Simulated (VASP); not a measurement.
Calculation: LDA (Ceperley-Alder, Perdew-Zunger), VASP's LDA PAW potentials (set 64) (plane waves; VASP 6.6.1).

VASP ran on this input.

**INCAR**
```
SYSTEM = Te
PREC = Accurate; ENCUT = 400; LREAL = .False.
LASPH = .True.
EDIFF = 1E-6; NELM = 100; ALGO = Normal
LMAXMIX = 4
ISMEAR = 0; SIGMA = 0.05
IBRION = 2; NSW = 60; ISIF = 3
EDIFFG = -0.02
LWAVE = .False.; LCHARG = .False.
```

**POSCAR**
```
Te
1
    2.1661323001    -3.7518509246     0.0000000000
    2.1661323001     3.7518509246     0.0000000000
   -0.0000000000    -0.0000000000     5.8649659927
Te
3
Direct
  0.0000000000   0.2844131527   0.6666670000
  0.7155868473   0.7155868473   0.0000000000
  0.2844131527   0.0000000000   0.3333330000
```

### KPOINTS
```
Automatic mesh
0
Gamma
5 5 4
0 0 0
```

POTCAR, in this order: Te (LDA.64 set). Program: vasp_std.

Output of the run:

File OSZICAR:
```
       N       E                     dE             d eps       ncg     rms          rms(c)
DAV:   1     0.695704187364E+02    0.69570E+02   -0.57965E+03   442   0.906E+02
DAV:   2    -0.635916333870E+01   -0.75930E+02   -0.73227E+02   596   0.146E+02
DAV:   3    -0.113369570771E+02   -0.49778E+01   -0.48406E+01   547   0.424E+01
DAV:   4    -0.114284545687E+02   -0.91497E-01   -0.91383E-01   523   0.719E+00
DAV:   5    -0.114301666051E+02   -0.17120E-02   -0.17120E-02   555   0.930E-01    0.133E+01
DAV:   6    -0.114032310878E+02    0.26936E-01   -0.14851E-02   477   0.798E-01    0.832E+00
DAV:   7    -0.113928219213E+02    0.10409E-01   -0.30321E-02   457   0.110E+00    0.285E-01
DAV:   8    -0.113922986731E+02    0.52325E-03   -0.47933E-03   442   0.456E-01    0.136E-01
DAV:   9    -0.113923125339E+02   -0.13861E-04   -0.14123E-04   566   0.934E-02    0.746E-02
DAV:  10    -0.113923079538E+02    0.45801E-05   -0.12423E-05   477   0.248E-02    0.900E-03
DAV:  11    -0.113923073660E+02    0.58785E-06   -0.23146E-06   341   0.105E-02
   1 F= -.11392307E+02 E0= -.11392307E+02  d E =-.113923E+02
       N       E                     dE             d eps       ncg     rms          rms(c)
DAV:   1    -0.113959962138E+02   -0.36883E-02   -0.82637E-02   442   0.148E+00    0.223E-01
DAV:   2    -0.113947597449E+02    0.12365E-02   -0.23082E-03   467   0.317E-01    0.136E-01
DAV:   3    -0.113942800242E+02    0.47972E-03   -0.65230E-04   472   0.136E-01    0.501E-02
DAV:   4    -0.113942023383E+02    0.77686E-04   -0.16475E-04   472   0.659E-02    0.912E-02
DAV:   5    -0.113941993261E+02    0.30122E-05   -0.91828E-06   597   0.205E-02    0.917E-03
DAV:   6    -0.113941993618E+02   -0.35721E-07   -0.48270E-07   236   0.478E-03
   2 F= -.11394199E+02 E0= -.11394199E+02  d E =-.189200E-02
       N       E                     dE             d eps       ncg     rms          rms(c)
DAV:   1    -0.113968452651E+02   -0.26459E-02   -0.88003E-02   442   0.153E+00    0.230E-01
DAV:   2    -0.113955169357E+02    0.13283E-02   -0.24705E-03   467   0.328E-01    0.140E-01
DAV:   3    -0.113949993959E+02    0.51754E-03   -0.70953E-04   472   0.142E-01    0.530E-02
DAV:   4    -0.113949180437E+02    0.81352E-04   -0.17277E-04   477   0.676E-02    0.956E-02
DAV:   5    -0.113949148205E+02    0.32233E-05   -0.97264E-06   619   0.211E-02    0.811E-03
DAV:   6    -0.113949148633E+02   -0.42800E-07   -0.46940E-07   241   0.453E-03
   3 F= -.11394915E+02 E0= -.11394915E+02  d E =-.260750E-02
       N       E                     dE             d eps       ncg     rms          rms(c)
DAV:   1    -0.113962659556E+02   -0.13511E-02   -0.48103E-02   442   0.117E+00    0.311E-01
DAV:   2    -0.113960816156E+02    0.18434E-03   -0.11399E-03   487   0.224E-01    0.806E-02
DAV:   3    -0.113959985398E+02    0.83076E-04   -0.64466E-05   512   0.532E-02    0.456E-02
DAV:   4    -0.113959599101E+02    0.38630E-04   -0.60832E-05   482   0.451E-02    0.155E-02
DAV:   5    -0.113959601862E+02   -0.27613E-06   -0.49935E-06   447   0.142E-02
   4 F= -.11395960E+02 E0= -.11395960E+02  d E =-.104532E-02
       N       E                     dE             d eps       ncg     rms          rms(c)
DAV:   1    -0.113962484666E+02   -0.28856E-03   -0.18069E-02   442   0.720E-01    0.200E-01
DAV:   2    -0.113961799214E+02    0.68545E-04   -0.42771E-04   487   0.137E-01    0.461E-02
DAV:   3    -0.113961484332E+02    0.31488E-04   -0.24666E-05   512   0.328E-02    0.258E-02
DAV:   4    -0.113961346285E+02    0.13805E-04   -0.22109E-05   482   0.272E-02    0.975E-03
DAV:   5    -0.113961347146E+02   -0.86130E-07   -0.16174E-06   231   0.861E-03
   5 F= -.11396135E+02 E0= -.11396135E+02  d E =-.121985E-02
```

File OUTCAR:
```
------------------------ aborting loop because EDIFF is reached ----------------------------------------
  FORCE on cell =-STRESS in cart. coord.  units (eV):
  Direction    XX          YY          ZZ          XY          YZ          ZX
  --------------------------------------------------------------------------------------
  Total       -0.0163500     -0.0163500     -0.0096974      0.0000000      0.0000000      0.0000000
  in kB       -0.2769078     -0.2769078     -0.1642386      0.0000000      0.0000000      0.0000000
  external PRESSURE =      -0.2393514 kB  Pullay stress =       0.0000000 kB
  volume of cell :       94.60
      direct lattice vectors                 reciprocal lattice vectors
     2.144028498 -3.713566025  0.000000000     0.233205855 -0.134641473  0.000000000
     2.144028498  3.713566025 -0.000000000     0.233205855  0.134641473 -0.000000000
    -0.000000000  0.000000000  5.940737049    -0.000000000  0.000000000  0.168329282
 POSITION                                       TOTAL-FORCE (eV/Angst)
 -----------------------------------------------------------------------------------
      2.75202     -2.66050      3.96049         0.002016      0.003491     -0.000000
      3.07208      0.00000      0.00000        -0.004031     -0.000000     -0.000000
      2.75202      2.66050      1.98024         0.002016     -0.003491      0.000000
 -----------------------------------------------------------------------------------
    total drift:                               -0.000197     -0.000407      0.000015
  FREE ENERGIE OF THE ION-ELECTRON SYSTEM (eV)
  ---------------------------------------------------
  free  energy   TOTEN  =       -11.3961347146 eV

  energy  without entropy=      -11.3961347146  energy(sigma->0) =      -11.39613471

 reached required accuracy - stopping structural energy minimisation
```
(Selected blocks of OUTCAR.)

**CONTCAR**
```
Te
   1.00000000000000
     2.1440284979868269   -3.7135660247232360    0.0000000000000000
     2.1440284979868269    3.7135660247232360   -0.0000000000000000
    -0.0000000000000000    0.0000000000000000    5.9407370488141584
  Te
     3
Direct
     0.9999999999996934    0.2835722717474649    0.6666669999999968
     0.7164277282528417    0.7164277282528417    0.0000000000000000
     0.2835722717474649    0.9999999999996934    0.3333330000000032
```

File OUTCAR:
```
 val. band max:        6.5958442435   @ k =   0.4000   0.2000   0.5000

 cond. band min:       7.0222049267   @ k =   0.0000   0.0000   0.5000


 Fermi energy:         6.8089171564

 k-point     1 :       0.0000    0.0000    0.0000
  band No.  band energies     occupation
      1      -7.2813      2.00000
      2      -3.8375      2.00000
      3      -3.8375      2.00000
      4       3.7900      2.00000
      5       4.1525      2.00000
      6       4.1525      2.00000
      7       4.9835      2.00000
      8       4.9835      2.00000
      9       5.6467      2.00000
     10       7.7627      0.00000
     11       7.7627      0.00000
     12       8.4644      0.00000
     13      11.5426      0.00000

 k-point     2 :       0.2000   -0.0000    0.0000
  band No.  band energies     occupation
      1      -6.9594      2.00000
      2      -3.9029      2.00000
      3      -3.7251      2.00000
      4       2.1312      2.00000
      5       2.9517      2.00000
      6       3.4116      2.00000
      7       5.6504      2.00000
      8       5.7968      2.00000
      9       5.9781      2.00000
     10       7.4777      0.00000
     11       7.6869      0.00000
     12       8.1668      0.00000
     13      10.4846      0.00000

 k-point     3 :       0.4000   -0.0000    0.0000
  band No.  band energies     occupation
      1      -6.1408      2.00000
      2      -4.4743      2.00000
      3      -3.5032      2.00000
      4       1.5104      2.00000
      5       2.0291      2.00000
      6       2.7725      2.00000
      7       3.3953      2.00000
      8       5.9398      2.00000
      9       6.0363      2.00000
     10       7.3158      0.00000
     11       7.4369      0.00000
     12       9.3088      0.00000
     13      10.1992      0.00000

 k-point     4 :       0.2000    0.2000    0.0000
  band No.  band energies     occupation
      1      -6.3733      2.00000
      2      -4.0832      2.00000
      3      -3.7574      2.00000
...
```

Unless said otherwise, spin-orbit coupling is left out, though it shifts the bands of the heavy elements here.

The compound is Te in the trig structure. This run relaxes it. The band edges printed are those on the 5×5×4 mesh, which misses the H point (1/3, 1/3, 1/2). Trigonal tellurium has its band edges near H, so the gap read from them can be well too large. Symmetry was kept, so distortions that lower it aren't found. The start is the result of an earlier pass.
